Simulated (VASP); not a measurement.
OSZICAR of a VASP run on PtS2 (1T layered):

**OSZICAR**
```
       N       E                     dE             d eps       ncg     rms          rms(c)
DAV:   1     0.115641542851E+03    0.11564E+03   -0.10573E+04  2440   0.128E+03
DAV:   2    -0.115222201485E+02   -0.12716E+03   -0.12434E+03  3010   0.248E+02
DAV:   3    -0.165372306609E+02   -0.50150E+01   -0.49546E+01  3066   0.527E+01
DAV:   4    -0.165907124433E+02   -0.53482E-01   -0.53465E-01  3030   0.597E+00
DAV:   5    -0.165915528417E+02   -0.84040E-03   -0.84036E-03  3191   0.728E-01    0.187E+01
DAV:   6    -0.155601010113E+02    0.10315E+01   -0.79129E+00  2456   0.288E+01    0.128E+01
DAV:   7    -0.153214391684E+02    0.23866E+00   -0.14014E+00  2449   0.131E+01    0.591E+00
DAV:   8    -0.153042504251E+02    0.17189E-01   -0.83801E-02  2750   0.220E+00    0.145E+00
DAV:   9    -0.152997991281E+02    0.44513E-02   -0.12523E-02  2883   0.126E+00    0.243E-01
DAV:  10    -0.152999736768E+02   -0.17455E-03   -0.16770E-03  2911   0.309E-01    0.752E-02
DAV:  11    -0.153000067338E+02   -0.33057E-04   -0.49431E-05  2988   0.608E-02    0.457E-02
DAV:  12    -0.153000106400E+02   -0.39062E-05   -0.73948E-06  2904   0.258E-02    0.127E-02
DAV:  13    -0.153000120604E+02   -0.14204E-05   -0.16806E-06  2313   0.108E-02    0.401E-03
DAV:  14    -0.153000122114E+02   -0.15102E-06   -0.20036E-07  1557   0.378E-03
   1 F= -.13698846E+02 E0= -.13698865E+02  d E =-.136988E+02
```

Task: Which electronic solver shows in the log?

Result: It is blocked Davidson (ALGO = Normal, or the opening steps of other solvers). The INCAR had ALGO = Normal.

Task: Can the final energy be trusted as converged?

Result: Self-consistency was reached. It stopped with EDIFF = 1E-6, NELM = 100, NSW = 40 and EDIFFG = -0.02 after 1 ionic step (PBE GGA, plane waves, VASP's PBE PAW potentials (set 64)). Without a dispersion term in the relaxation, distances and binding between the weakly bound layers, chains or molecules are unreliable, and so is what depends on them.

The compound is PtS2 in the 1T layered structure. This run relaxes it under an external pressure of 5 GPa, so F and E0 in the last line are enthalpies: they include the pressure-volume term, which the energies in the DAV lines leave out.
